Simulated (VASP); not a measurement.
VASP runs on Ni₃Fe (L1_2) share one base input (PBE GGA, plane waves, VASP's PBE PAW potentials (set 64)) and change the settings named in each case.

**POSCAR**
```
Ni3Fe
3.5958910
  1.0000000000   0.0000000000   0.0000000000
  0.0000000000   1.0149189728   0.0000000000
  0.0000000000   0.0000000000   0.9979254099
Fe Ni
1 3
direct
  0.0000000000   0.0000000000   0.0000000000
  0.0000000000   0.5000000000   0.5000000000
  0.5000000000   0.0000000000   0.5000000000
  0.5249060000   0.5000000000   0.0000000000
```

**KPOINTS**
```
Automatic mesh
0
Gamma
8 8 8
0 0 0
```

### INCAR
```
! general
SYSTEM  = Ni3Fe
PREC    = Accurate
ENCUT   = 400
LREAL   = .FALSE.
LASPH   = .TRUE.

! electronic loop
EDIFF   = 1E-6
NELM    = 100
ALGO    = Normal
LMAXMIX = 4

! smearing
ISMEAR  = 1
SIGMA   = 0.1

! functional
GGA     = PE

! spin
ISPIN   = 2
MAGMOM  = 3.0 0.7 0.7 0.7

! ions
ISIF    = 2

! output
LWAVE   = .FALSE.
LCHARG  = .FALSE.
LORBIT  = 10
```

POTCAR, in this order: Fe Ni (PBE.64 set). Program: vasp_std.

```
change                                                                    E(σ→0) (eV/atom)  pressure (GPa)  largest force (eV/Å)  moment (μB)  −TS (eV)
------------------------------------------------------------------------  ----------------  --------------  --------------------  -----------  --------
base run                                                                           -6.2223           -9.38                 0.580         4.96   -0.0020
ISPIN = 1, the spin start removed                                                  -5.9212          -16.93                 0.516            -    0.0031
MAGMOM = 0 0 0 0                                                                   -5.9212          -16.85                 0.516         0.00    0.0031
MAGMOM = 0.6 0.13999999999999999 0.13999999999999999 0.13999999999999999           -6.2223           -9.49                 0.580         4.96   -0.0020
MAGMOM = 5.0 2.7 2.7 2.7                                                           -6.2223           -9.44                 0.580         4.96   -0.0020
MAGMOM = 3.0 -0.7 0.7 -0.7                                                         -6.2224           -9.38                 0.580         4.96   -0.0020
NUPDOWN = 0                                                                        -5.9495          -13.82                 0.583         0.00    0.0014
NUPDOWN = 1                                                                            [?]             [?]                   [?]         1.00       [?]
NUPDOWN = 2                                                                        -6.0439          -11.12                 0.597         2.00   -0.0085
NUPDOWN = 3                                                                        -6.1210          -10.44                 0.595         3.00   -0.0024
NUPDOWN = 5                                                                        -6.2223           -9.33                 0.581         5.00   -0.0019
```

### Question
Complete the blanks.

### Answer

- NUPDOWN = 1, E(σ→0) (eV/atom): -5.9833
- NUPDOWN = 1, pressure (GPa): -12.95
- NUPDOWN = 1, largest force (eV/Å): 0.590
- NUPDOWN = 1, −TS (eV): -0.0032

The base run's pressure lies -0.49 GPa from that at 550 eV (Pulay error).

Left out are runs that ran out of time, are held back, or changed the cell or the kind of run, fixed moments of cells without a moment, rows past the twelfth, gaps on odd meshes, pressures of charged cells and columns that move by less than the noise.

The compound is Ni3Fe in the L1_2 structure. The cell was not relaxed at this level, it is distorted from the ideal structure.
